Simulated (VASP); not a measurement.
Level of theory: PBE GGA, VASP's PBE PAW potentials (set 64) (plane waves; VASP 6.6.1).

VASP ran on this input.

### KPOINTS
```
kpoints
0
Gamma
 6 6 6
```

INCAR:
```
SYSTEM = TlBr
PREC = Accurate; ENCUT = 400; LREAL = .FALSE.
LASPH = .TRUE.
EDIFF = 1E-6; NELM = 100; ALGO = Normal
IMIX = 1; AMIX = 0.6; BMIX = 0.0001
LMAXMIX = 4
ISMEAR = 0; SIGMA = 0.05
GGA = PE
ISIF = 2
LWAVE = .FALSE.; LCHARG = .FALSE.
```

**POSCAR**
```
TlBr
1
    4.0698000000     0.0000000000     0.0000000000
    0.0000000000     4.0698000000     0.0000000000
    0.0000000000     0.0000000000     4.0698000000
Tl Br
1 1
Direct
  0.0000000000   0.0000000000   0.0000000000
  0.5000000000   0.5000000000   0.5000000000
```

POTCAR, in this order: Tl_d Br (PBE.64 set). Program: vasp_std.

Unless said otherwise, spin-orbit coupling is left out, though it shifts the bands of the heavy elements here.

### Question
Estimate the energy per atom (σ→0), band gap (on the k-mesh).

### Answer

| Quantity | Value |
|---|---|
| energy per atom (σ→0) | -2.772 eV/atom |
| band gap (on the k-mesh) | 2.03 eV |

**OSZICAR**
```
...
DAV:   7    -0.555459377499E+01    0.40616E-01   -0.55470E-01   586   0.428E+00    0.416E-01
DAV:   8    -0.554552258036E+01    0.90712E-02   -0.93206E-02   592   0.178E+00    0.275E-01
DAV:   9    -0.554456658111E+01    0.95600E-03   -0.15022E-02   584   0.759E-01    0.843E-02
DAV:  10    -0.554447246460E+01    0.94117E-04   -0.21594E-03   614   0.275E-01    0.432E-02
DAV:  11    -0.554446372390E+01    0.87407E-05   -0.32148E-04   584   0.113E-01    0.155E-02
DAV:  12    -0.554446457425E+01   -0.85034E-06   -0.45923E-05   596   0.413E-02    0.643E-03
DAV:  13    -0.554446474202E+01   -0.16777E-06   -0.67013E-06   596   0.163E-02
   1 F= -.55444647E+01 E0= -.55444647E+01  d E =-.583294E-11
```

The compound is TlBr in the CsCl type structure. The cell was not relaxed at this level. The run is one of a series of settings (AMIX = 0.6, BMIX = 0.0001, IMIX = 1 against the base run), some of them coarse on purpose.
